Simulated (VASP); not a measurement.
Input of a VASP 6.6.1 run:

Contents of POSCAR:

```
CrGaO3
1.0
    3.5687311600      0.0000000000      0.0000000000
    0.0000000000      3.5687311600      0.0000000000
    0.0000000000      0.0000000000      3.5687311600
O Ga Cr
3 1 1
Direct
    0.5000000000      0.5000000000      0.0000000000
    0.0000000000      0.5000000000      0.5000000000
    0.5000000000      0.0000000000      0.5000000000
    0.0000000000      0.0000000000      0.0000000000
    0.5000000000      0.5000000000      0.5000000000
```

The input INCAR.step1:

```
SYSTEM = CrGaO3
PREC = Accurate ; ENCUT = 520
ISMEAR = -1 ; SIGMA = 0.1
LREAL = .FALSE. ; LASPH = .TRUE.
NELM = 80 ; NBANDS = 30
GGA = PE ; ALGO = Normal
EDIFF = 1E-4 ; LWAVE = .TRUE.
LCHARG = .FALSE.
```

The input INCAR.step2:

```
SYSTEM = CrGaO3
PREC = Accurate ; ENCUT = 520
EDIFF = 1E-7 ; ISMEAR = -1
SIGMA = 0.1 ; LREAL = .FALSE.
LASPH = .TRUE. ; NELM = 80
ALGO = Normal ; ISIF = 2
LWAVE = .FALSE. ; LCHARG = .FALSE.
METAGGA = R2SCAN ; LMIXTAU = .TRUE.
NBANDS = 30 ; ISTART = 1
```

KPOINTS

```
Automatic mesh
0
G
  5 5 5
  0 0 0
```

Potentials or basis: VASP PAW PBE potentials, release 64 (O, Ga_d, Cr_pv).

Run with:

```console
$ cat potpaw_PBE.64/O/POTCAR potpaw_PBE.64/Ga_d/POTCAR potpaw_PBE.64/Cr_pv/POTCAR > POTCAR
$ cp INCAR.step1 INCAR
$ mpirun -np 1 vasp_std > vasp.out
$ cp INCAR.step2 INCAR
$ mpirun -np 1 vasp_std > vasp.out
```

(1) What does it give for the band gap on the k mesh?

(2) What does it give for the pressure?

Results:

(1) none (metal or under the smearing width).

(2) 32.4 GPa.

Caveat: the pressure on the cell as given is tens of GPa; the PAW data sets were made with another functional, which shifts forces and pressure a little; an odd number of electrons without spin polarisation forces a metal; a magnetic or distorted state may lie lower; the run has no spin polarisation; semilocal functionals often make such compounds metallic where correlation or magnetic order opens a gap, which also shifts bond lengths.

The r2SCAN single point behind this (5 atoms in its input) took 66 s on one MPI rank of Intel Xeon Platinum 8259CL (Skylake/Cascade Lake). The host was shared with other jobs, which can slow a run.
